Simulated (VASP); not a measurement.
All values below come from LDA (Ceperley-Alder, Perdew-Zunger), VASP's LDA PAW potentials (set 64) (plane waves; VASP).

VASP ran on this input.

File POSCAR:
```
ZrS2
1
    1.8010818375    -3.1195652722     0.0000000000
    1.8010818375     3.1195652722    -0.0000000000
   -0.0000000000     0.0000000000     5.6275918144
Zr S
1 2
Direct
  0.0000000000   0.0000000000   0.0000000000
  0.3333330000   0.6666670000   0.2573722021
  0.6666670000   0.3333330000   0.7426277979
```

**INCAR**
```
# general
SYSTEM =ZrS2
PREC   =Accurate
ENCUT  =400
LREAL  =.FALSE.
LASPH  =.TRUE.
NBANDS =48

# electronic loop
EDIFF  =1E-7
NELM   =100
ALGO   =Normal
LMAXMIX=4

# smearing
ISMEAR =0
SIGMA  =0.01

# output
LWAVE  =.FALSE.
LCHARG =.FALSE.
NEDOS  =1001

# other
LOPTICS=.TRUE.
CSHIFT =0.1
```

KPOINTS:
```
Automatic
0
Gamma
  16 16 9
0 0 0
```

POTCAR, in this order: Zr_sv S (LDA.64 set). Program: vasp_std.

Output of the run:

OSZICAR:
```
       N       E                     dE             d eps       ncg     rms          rms(c)
DAV:   1     0.144194684094E+03    0.14419E+03   -0.86359E+03 22472   0.382E+02
DAV:   2    -0.190788556286E+02   -0.16327E+03   -0.15499E+03 27160   0.137E+02
DAV:   3    -0.252140231466E+02   -0.61352E+01   -0.60448E+01 29688   0.240E+01
DAV:   4    -0.253401208538E+02   -0.12610E+00   -0.12593E+00 27600   0.285E+00
DAV:   5    -0.253416034318E+02   -0.14826E-02   -0.14825E-02 28248   0.301E-01    0.183E+01
DAV:   6    -0.235100047494E+02    0.18316E+01   -0.28760E+00 26584   0.527E+00    0.863E+00
DAV:   7    -0.234068771902E+02    0.10313E+00   -0.17269E-01 25440   0.149E+00    0.407E+00
DAV:   8    -0.233992225219E+02    0.76547E-02   -0.47223E-02 29816   0.642E-01    0.641E-01
DAV:   9    -0.233970722637E+02    0.21503E-02   -0.39452E-03 25984   0.262E-01    0.226E-01
DAV:  10    -0.233970852560E+02   -0.12992E-04   -0.95434E-04 28008   0.901E-02    0.148E-01
DAV:  11    -0.233970653833E+02    0.19873E-04   -0.69633E-05 25792   0.237E-02    0.372E-02
DAV:  12    -0.233970674810E+02   -0.20977E-05   -0.24663E-06 27488   0.653E-03    0.161E-02
DAV:  13    -0.233970671728E+02    0.30819E-06   -0.57057E-07 26376   0.222E-03    0.474E-03
DAV:  14    -0.233970671813E+02   -0.84278E-08   -0.53323E-08 19496   0.756E-04
   1 F= -.23397067E+02 E0= -.23397067E+02  d E =-.434827E-40
 imaginary and real dielectric function
```

File OUTCAR:
```
------------------------ aborting loop because EDIFF is reached ----------------------------------------
  FORCE on cell =-STRESS in cart. coord.  units (eV):
  Direction    XX          YY          ZZ          XY          YZ          ZX
  --------------------------------------------------------------------------------------
  Total       -0.1151839     -0.1151839      0.0739045      0.0000000      0.0000000     -0.0000000
  in kB       -2.9182476     -2.9182476      1.8724124      0.0000000      0.0000000     -0.0000000
  external PRESSURE =      -1.3213609 kB  Pullay stress =       0.0000000 kB
  volume of cell :       63.24
      direct lattice vectors                 reciprocal lattice vectors
     1.801081837 -3.119565272  0.000000000     0.277610928 -0.160278743  0.000000000
     1.801081837  3.119565272  0.000000000     0.277610928  0.160278743  0.000000000
     0.000000000  0.000000000  5.627591814     0.000000000  0.000000000  0.177695901
 POSITION                                       TOTAL-FORCE (eV/Angst)
 -----------------------------------------------------------------------------------
      0.00000      0.00000      0.00000         0.000000      0.000000      0.000000
      1.80108      1.03986      1.44839        -0.000000     -0.000000      0.012687
      1.80108     -1.03986      4.17921         0.000000      0.000000     -0.012687
 -----------------------------------------------------------------------------------
    total drift:                               -0.000000      0.000000      0.000000
  FREE ENERGIE OF THE ION-ELECTRON SYSTEM (eV)
  ---------------------------------------------------
  free  energy   TOTEN  =       -23.3970671813 eV

  energy  without entropy=      -23.3970671813  energy(sigma->0) =      -23.39706718

 plasma frequency squared (from intraband transitions) (eV^2)
  --------------------------------------------------------------------------------------
       0.000       0.000       0.000
       0.000       0.000      -0.000
       0.000      -0.000       0.000

 plasma frequency squared (from interband transitions, int dw w eps(2)(w)) (eV^2)
  --------------------------------------------------------------------------------------
     451.171       0.000      -0.000      -0.000       0.000       0.000
      -0.000       0.000     451.171       0.000       0.000      -0.000
       0.000      -0.000       0.000       0.000     451.374       0.000
```
(Selected blocks of OUTCAR.)

The compound is ZrS2 in the 1T layered structure. It was relaxed first, which changed the volume by -6 %.
